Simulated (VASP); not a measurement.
Data:

```cif
data_K2S
_chemical_formula_sum 'K2 S1'
_space_group_name_H-M_alt 'P 1'
_space_group_IT_number 1
_cell_length_a 5.27463
_cell_length_b 5.27463
_cell_length_c 5.27463
_cell_angle_alpha 60.000
_cell_angle_beta 60.000
_cell_angle_gamma 60.000
loop_
_space_group_symop_operation_xyz
  'x, y, z'
loop_
_atom_site_label
_atom_site_type_symbol
_atom_site_fract_x
_atom_site_fract_y
_atom_site_fract_z
_atom_site_occupancy
K1 K 0.25000 0.25000 0.25000 1
K2 K 0.75000 0.75000 0.75000 1
S1 S 0.00000 0.00000 0.00000 1
```

Calculation: PBE GGA, VASP's PBE PAW potentials (set 64) (plane waves; VASP). Numerical set-up: 480 eV cut-off, 6×6×6 Γ-centred mesh, Gaussian smearing of 0.050 eV, potentials K_sv S.

Each relaxation starts from this cell; other phases were not tried.

The cell is relaxed at 2 GPa. What happens?

The volume per atom goes from 34.59 to 31.76 Å³ (-8.2 %), and the conventional cubic cell (the cell above is the primitive one) becomes a = b = c = 7.2506 Å, α = β = γ = 90.00°, space group Fm-3m. The gap on the mesh goes from 2.32 to 2.54 eV.

The cell is relaxed at 10 GPa. What happens?

The volume per atom goes from 34.59 to 25.97 Å³ (-24.9 %), and the conventional cubic cell becomes a = b = c = 6.780 Å, α = β = γ = 90.00°, space group Fm-3m. The gap on the mesh goes from 2.32 to 3.07 eV.

Failed runs are left out, and for metals the shear rows, which the mesh's noise covers.

The compound is K2S in the antifluorite structure.
